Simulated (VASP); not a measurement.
# MgCH₃BrO: harmonic vibrations of a molecule

MgCH₃BrO, molecule in box, 7 atoms in the cell. PBE, harmonic vibrations; PAW potentials C, O, Mg, Br, H (PBE set).

## Input

INCAR.step1:
```
PREC = Accurate ; ENCUT = 400
EDIFF = 1E-8 ; ISMEAR = 0
SIGMA = 0.01 ; ISYM = 0
LREAL = F ; LASPH = T
NELM = 100 ; ALGO = Normal
LWAVE = F ; LCHARG = F
IBRION = 2 ; NSW = 150
ISIF = 2 ; EDIFFG = -0.005
POTIM = 0.5
```

INCAR.step2, as INCAR.step1 but for:
```
- IBRION = 2
- NSW = 150
- ISIF = 2
- EDIFFG = -0.005
- POTIM = 0.5
+ IBRION = 5
+ NFREE = 2
+ POTIM = 0.015
+ NSW = 1
```

KPOINTS:
```
k-points
0
Gamma
  1 1 1
```

POSCAR.step1:
```
MgH3CBrO
1.0
   14.0000000000      0.0000000000      0.0000000000
    0.0000000000     15.0000000000      0.0000000000
    0.0000000000      0.0000000000     11.0000000000
C O Mg Br H
1 1 1 1 3
Direct
    0.5799928600      0.6229266700      0.5126181800
    0.5221285700      0.5496733300      0.4955818200
    0.4486785700      0.4567133300      0.4739636400
    0.3510000000      0.3330733300      0.4452090900
    0.5909642900      0.6598666700      0.4274909100
    0.5491500000      0.6697266700      0.5786909100
    0.6508571400      0.6037533300      0.5466909100
```

Commands (each step's output is kept before the next begins):
```
cat potpaw_PBE.64/C/POTCAR potpaw_PBE.64/O/POTCAR potpaw_PBE.64/Mg/POTCAR potpaw_PBE.64/Br/POTCAR potpaw_PBE.64/H/POTCAR > POTCAR
cp INCAR.step1 INCAR
cp POSCAR.step1 POSCAR
mpirun -np 8 vasp_gam > vasp.out
cp CONTCAR POSCAR
cp INCAR.step2 INCAR
mpirun -np 8 vasp_gam > vasp.out
```

## Result

- Vibrations (cm⁻¹; a negative value is imaginary): 2943, 2943, 2898, 1448, 1447, 1440, 1225, 1148, 1147, 666, 270, 120, 118, 64, 61
- Zero-point energy (eV): 1.112
- Translations and rotations, which should read zero (cm⁻¹): -28, -10, -6, 2, 4, 9
- Vibrational entropy at 298 K (meV/K): 0.742
- Displaced cells: 42
- Ionic steps, all stages: 56
- Electronic steps, all stages: 1089

VASP 6.6.1 took 1253 s on 8 cores (Intel Xeon Platinum 8488C (Sapphire Rapids)), a shared host.
